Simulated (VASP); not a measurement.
Calculation: LDA (Ceperley-Alder, Perdew-Zunger), VASP's LDA PAW potentials (set 64) (plane waves; VASP 6.6.1).

VASP input:

### POSCAR
```
GeP3
1
    3.4945634597     2.0175869555     3.1656859559
   -3.4945634597     2.0175869555     3.1656859559
    0.0000000000    -4.0351739111     3.1656859559
Ge P
2 6
Direct
  0.7378744717   0.7378744717   0.7378744717
  0.2621255283   0.2621255283   0.2621255283
  0.2173566410   0.2173566410   0.7399786700
  0.7826433590   0.7826433590   0.2600213300
  0.7399786700   0.2173566410   0.2173566410
  0.2600213300   0.7826433590   0.7826433590
  0.2173566410   0.7399786700   0.2173566410
  0.7826433590   0.2600213300   0.7826433590
```

KPOINTS:
```
k-points along high-symmetry lines
12
Line-mode
Reciprocal
  0.000000   0.000000   0.000000 ! GAMMA
  0.500000   0.500000   0.500000 ! T

  0.500000   0.500000   0.500000 ! T
  0.600256   0.399744   0.500000 ! H_2

  0.500000  -0.399744   0.399744 ! H_0
  0.500000   0.000000   0.000000 ! L

  0.500000   0.000000   0.000000 ! L
  0.000000   0.000000   0.000000 ! GAMMA

  0.000000   0.000000   0.000000 ! GAMMA
  0.449872  -0.449872   0.000000 ! S_0

  0.550128   0.000000   0.449872 ! S_2
  0.500000   0.000000   0.500000 ! F

  0.500000   0.000000   0.500000 ! F
  0.000000   0.000000   0.000000 ! GAMMA
```

### INCAR
```
SYSTEM=GeP3
PREC=Accurate; ENCUT=400; LREAL=.FALSE.
LASPH=.TRUE.; ICHARG=11
EDIFF=1E-7; NELM=100; ALGO=Normal
LMAXMIX=4
ISMEAR=0; SIGMA=0.05
LWAVE=.FALSE.; LCHARG=.FALSE.; LORBIT=11
```

POTCAR, in this order: Ge_d P (LDA.64 set). Program: vasp_std. Read from the step before: CHGCAR.

The resulting files:

### OSZICAR
```
       N       E                     dE             d eps       ncg     rms          rms(c)
DAV:   1     0.460375983161E+03    0.46038E+03   -0.23226E+04  6950   0.268E+03
DAV:   2     0.384890297408E+02   -0.42189E+03   -0.41274E+03  5840   0.696E+02
DAV:   3    -0.386718135953E+02   -0.77161E+02   -0.74575E+02  6808   0.169E+02
DAV:   4    -0.441543353461E+02   -0.54825E+01   -0.53717E+01  7290   0.458E+01
DAV:   5    -0.443183878587E+02   -0.16405E+00   -0.16277E+00  7356   0.803E+00
DAV:   6    -0.443254943474E+02   -0.71065E-02   -0.70743E-02  7448   0.136E+00
DAV:   7    -0.443258785693E+02   -0.38422E-03   -0.38294E-03  7868   0.273E-01
DAV:   8    -0.443259002912E+02   -0.21722E-04   -0.21638E-04  7514   0.510E-02
DAV:   9    -0.443259022886E+02   -0.19974E-05   -0.19941E-05  6634   0.109E-02
DAV:  10    -0.443259024174E+02   -0.12879E-06   -0.12717E-06  5498   0.263E-03
DAV:  11    -0.443259024282E+02   -0.10837E-07   -0.12190E-07  4760   0.829E-04
   1 F= -.44325902E+02 E0= -.44325038E+02  d E =-.172969E-02
```

File OUTCAR:
```
 val. band max:        7.9127413785   @ k =   0.5365   0.0000   0.4635

 cond. band min:       7.9203031510   @ k =   0.5000  -0.3271   0.3271



 k-point     1 :       0.0000    0.0000    0.0000
  band No.  band energies     occupation
      1     -17.0935      2.00000
      2     -17.0935      2.00000
      3     -17.0898      2.00000
      4     -17.0898      2.00000
      5     -17.0672      2.00000
      6     -17.0672      2.00000
      7     -17.0667      2.00000
      8     -17.0657      2.00000
      9     -17.0644      2.00000
     10     -17.0644      2.00000
     11      -7.7158      2.00000
     12      -4.4324      2.00000
     13      -4.4324      2.00000
     14      -2.5600      2.00000
     15      -1.2326      2.00000
     16      -1.2326      2.00000
     17      -0.6363      2.00000
     18       1.6231      2.00000
     19       1.6231      2.00000
     20       2.8223      2.00000
     21       2.8659      2.00000
     22       3.2729      2.00000
     23       3.2729      2.00000
     24       3.3292      2.00000
     25       4.0474      2.00000
     26       4.0474      2.00000
     27       5.6198      2.00000
     28       5.7699      2.00000
     29       6.2596      2.00000
     30       6.2596      2.00000
     31       8.9925      0.00000
     32       8.9925      0.00000
     33       9.0460      0.00000
     34      10.5920      0.00000

 k-point     2 :       0.0455    0.0455    0.0455
  band No.  band energies     occupation
      1     -17.0935      2.00000
      2     -17.0935      2.00000
      3     -17.0898      2.00000
      4     -17.0898      2.00000
      5     -17.0673      2.00000
      6     -17.0673      2.00000
      7     -17.0667      2.00000
      8     -17.0658      2.00000
      9     -17.0645      2.00000
     10     -17.0645      2.00000
     11      -7.6925      2.00000
     12      -4.4475      2.00000
     13      -4.4475      2.00000
     14      -2.5962      2.00000
     15      -1.2519      2.00000
...
```

The density is held fixed in this step, so its total energy and stress have no physical meaning.

The structure comes from a computed database's GeP3 entry (R-3m); how it stands against other phases isn't given here. It was relaxed first, which changed the volume by -9 %.
